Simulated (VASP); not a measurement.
# ZnSe in VASP 6.6.1, single-point calculation

INCAR

```
EDIFF = 1E-7
ISMEAR = -1
LDAUU = 4.0 0
ENCUT = 520
LWAVE = .FALSE.
LREAL = .FALSE.
LMAXMIX = 4
AMIX = 0.1
LDAUTYPE = 2
NBANDS = 16
IBRION = -1
LDAU = .TRUE.
LASPH = .TRUE.
LDAUL = 2 -1
IMIX = 1
SIGMA = 0.02
NELM = 67
LDAUJ = 0 0
GGA = PE
PREC = Accurate
LCHARG = .FALSE.
NSW = 0
ISIF = 2
```

KPOINTS

```
KPOINTS created by Atomic Simulation Environment
0
Gamma
8 8 8
0 0 0
```

POSCAR

```
Zn Se
 1.0000000000000000
     0.0000000000000000    2.8749069950999999    2.7824172340000000
     2.8749069950999999    0.0000000000000000    2.7824172340000000
     2.8749069950999999    2.8749069950999999    0.0000000000000000
 Zn  Se
   1   1
Cartesian
  0.0000000000000000  0.0000000000000000  0.0000000000000000
  1.4374534975500000  1.4374534975500000  1.3912086170000000
```

The recommended PBE PAW datasets give the neutral cell 18 valence electrons.

Command

```
mpirun -np 1 vasp_std
```

OSZICAR

```
N       E                     dE             d eps       ncg     rms          rms(c)
DAV:   1     0.888859578551E+02    0.88886E+02   -0.88672E+03  1888   0.130E+03
DAV:   2     0.287539472752E-01   -0.88857E+02   -0.84335E+02  2168   0.260E+02
DAV:   3    -0.588853082487E+01   -0.59173E+01   -0.59005E+01  2264   0.660E+01
DAV:   4    -0.593525079205E+01   -0.46720E-01   -0.46716E-01  2312   0.632E+00
DAV:   5    -0.593543671578E+01   -0.18592E-03   -0.18592E-03  2408   0.337E-01    0.529E+00
DAV:   6    -0.585366546036E+01    0.81771E-01   -0.23427E-02  2816   0.345E+00    0.488E+00
DAV:   7    -0.580124674122E+01    0.52419E-01   -0.19201E-02  2904   0.245E+00    0.448E+00
DAV:   8    -0.576753603383E+01    0.33711E-01   -0.11871E-02  2992   0.170E+00    0.411E+00
DAV:   9    -0.574546135334E+01    0.22075E-01   -0.67172E-03  2968   0.120E+00    0.376E+00
DAV:  10    -0.573078078439E+01    0.14681E-01   -0.44703E-03  2888   0.882E-01    0.343E+00
...
DAV:  59    -0.570051556324E+01   -0.78234E-06   -0.46685E-08  1752   0.145E-03    0.194E-02
DAV:  60    -0.570051624128E+01   -0.67804E-06   -0.40050E-08  1800   0.133E-03    0.174E-02
DAV:  61    -0.570051682865E+01   -0.58737E-06   -0.34380E-08  1736   0.123E-03    0.157E-02
DAV:  62    -0.570051733729E+01   -0.50864E-06   -0.29526E-08  1720   0.113E-03    0.141E-02
DAV:  63    -0.570051777755E+01   -0.44026E-06   -0.25369E-08  1720   0.104E-03    0.127E-02
DAV:  64    -0.570051815846E+01   -0.38092E-06   -0.21789E-08  1648   0.953E-04    0.114E-02
DAV:  65    -0.570051848790E+01   -0.32944E-06   -0.18736E-08  1656   0.877E-04    0.103E-02
DAV:  66    -0.570051877281E+01   -0.28490E-06   -0.16096E-08  1576   0.806E-04    0.925E-03
DAV:  67    -0.570051901900E+01   -0.24619E-06   -0.13843E-08  1584   0.742E-04
   1 F= -.57005190E+01 E0= -.57005190E+01  d E =-.280019E-11
```

Standard output (part)

```
POSCAR found type information on POSCAR ZnSe
 POSCAR found :  2 types and       2 ions
 LDA part: xc-table for (Slater+PW92), standard interpolation
 POSCAR, INCAR and KPOINTS ok, starting setup
 WAVECAR not read
 entering main loop
|     The electronic self-consistency was not achieved in the given           |
|     number of steps (NELM). The forces and other quantities evaluated       |
|     might not be reliable so examine the results carefully. If you find     |
|     spurious results, we suggest increasing NELM, if you were close to      |
|     convergence or switching to a different ALGO or adjusting the           |
|     density mixing parameters otherwise.                                    |
```

It didn't converge.

The run took about 3.9 min on one core of a shared host (Intel Xeon Platinum 8488C) and held 0.2 GiB at most.
